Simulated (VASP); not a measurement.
A convergence study with VASP on SnTe (rock salt): one setting is varied, all else stays as given below, so the limit is that of these other settings. The cell's lengths are 1 % over those of the tabulated start and one atom is moved, so it is off equilibrium.

```xyz
2
Lattice="0.0000 3.1916 3.1916 3.1916 0.0000 3.1916 3.1916 3.1916 0.0000" Properties=species:S:1:pos:R:3 pbc="T T T"
Sn     0.0000     0.0000     0.0000
Te     3.2522     3.1916     3.1916
```

Computed with PBE GGA, VASP's PBE PAW potentials (set 64) (plane waves; VASP). The tightest run used: 1000 eV cut-off, 8×8×8 Γ-centred mesh, Gaussian smearing of 0.050 eV, potentials Sn_d Te.

Gaps are read on the run's mesh, which can miss a band edge.

Question: The settings run are ENCUT = 150; ENCUT = 200; ENCUT = 250; ENCUT = 300; ENCUT = 350; ENCUT = 400; ENCUT = 450; ENCUT = 500; ENCUT = 550; ENCUT = 600; ENCUT = 650; ENCUT = 700; ENCUT = 750; ENCUT = 800; ENCUT = 850; ENCUT = 1000. From which on does the stress (every component) stay within 0.2 GPa of the tightest run?

Answer: From ENCUT = 250 on: it is off by 0.09 there and by no more than 0.2 in any finer run, while ENCUT = 200 is off by 7.75.
```csv
setting,E (eV/atom),pressure (GPa),largest force (eV/Å),gap on the mesh (eV),plane waves,difference judged (GPa)
ENCUT = 150,-1.8934,-100.10,0.020,0.199,290,100.68
ENCUT = 200,-3.7308,-7.17,0.017,0.152,444,7.75
ENCUT = 250,-3.7810,0.49,0.019,0.150,604,0.09
ENCUT = 300,-3.7810,0.38,0.018,0.150,778,0.20
ENCUT = 350,-3.7808,0.39,0.018,0.150,982,0.19
ENCUT = 400,-3.7815,0.54,0.018,0.150,1243,0.04
ENCUT = 450,-3.7817,0.58,0.018,0.150,1424,0.00
ENCUT = 500,-3.7816,0.56,0.018,0.150,1676,0.02
ENCUT = 550,-3.7816,0.56,0.018,0.150,1924,0.02
ENCUT = 600,-3.7816,0.57,0.018,0.150,2200,0.01
ENCUT = 650,-3.7816,0.58,0.018,0.150,2469,0.00
ENCUT = 700,-3.7816,0.58,0.018,0.150,2764,0.00
ENCUT = 750,-3.7816,0.58,0.018,0.150,3071,0.00
ENCUT = 800,-3.7816,0.58,0.018,0.150,3383,0.00
ENCUT = 850,-3.7816,0.58,0.018,0.150,3695,0.00
ENCUT = 1000,-3.7816,0.58,0.018,0.150,4720,0.00
```

Left out are rungs that failed or repeat a setting and relaxations that didn't move; long series are thinned to 24 rows.

The compound is SnTe in the rock salt structure, which distorts at low temperature. The cell was not relaxed at this level, it is distorted from the ideal structure.
